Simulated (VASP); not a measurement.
The cell holds one CaSe (rock salt) (100) slab, with vacuum along c, ions free to move until forces fall under 0.03 eV/Å, no reconstruction beyond this cell, dipole correction on. Ionisation potential and electron affinity count from the cell's own band edges, surface states included.

Here is the system:

```
CELL_PARAMETERS angstrom
      4.21751     0.00000     0.00000
      0.00000     4.21751     0.00000
      0.00000     0.00000    33.00605
ATOMIC_POSITIONS crystal
  Ca 0.00000 0.50000 0.27684
  Ca 0.50000 0.00000 0.36337
  Ca 0.00000 0.50000 0.45508
  Ca 0.50000 0.00000 0.54492
  Ca 0.00000 0.50000 0.63663
  Ca 0.50000 0.00000 0.72316
  Se 0.00000 0.50000 0.36485
  Se 0.50000 0.00000 0.27227
  Se 0.00000 0.50000 0.54555
  Se 0.50000 0.00000 0.45445
  Se 0.00000 0.50000 0.72773
  Se 0.50000 0.00000 0.63515
```

Calculation: PBE GGA, VASP's PBE PAW potentials (set 64) (plane waves; VASP). Settings: 400 eV cut-off, 5×5×1 Γ-centred mesh, Gaussian smearing of 0.050 eV, potentials Ca_sv Se.

Slab and bulk use different k-meshes, so the surface energy is good to a few per cent at best.

**Question.** Predict its surface energy, ionisation potential, electron affinity, band gap (on the k-mesh).

**Answer.** 
```json
{
  "surface_energy": "23 meV/Å^2",
  "ionisation_potential": "4.80 eV",
  "electron_affinity": "2.63 eV",
  "band gap (on the k-mesh)": "2.17 eV"
}
```

The cell is a thin slab with vacuum, built from CaSe (rock salt): (100) face.
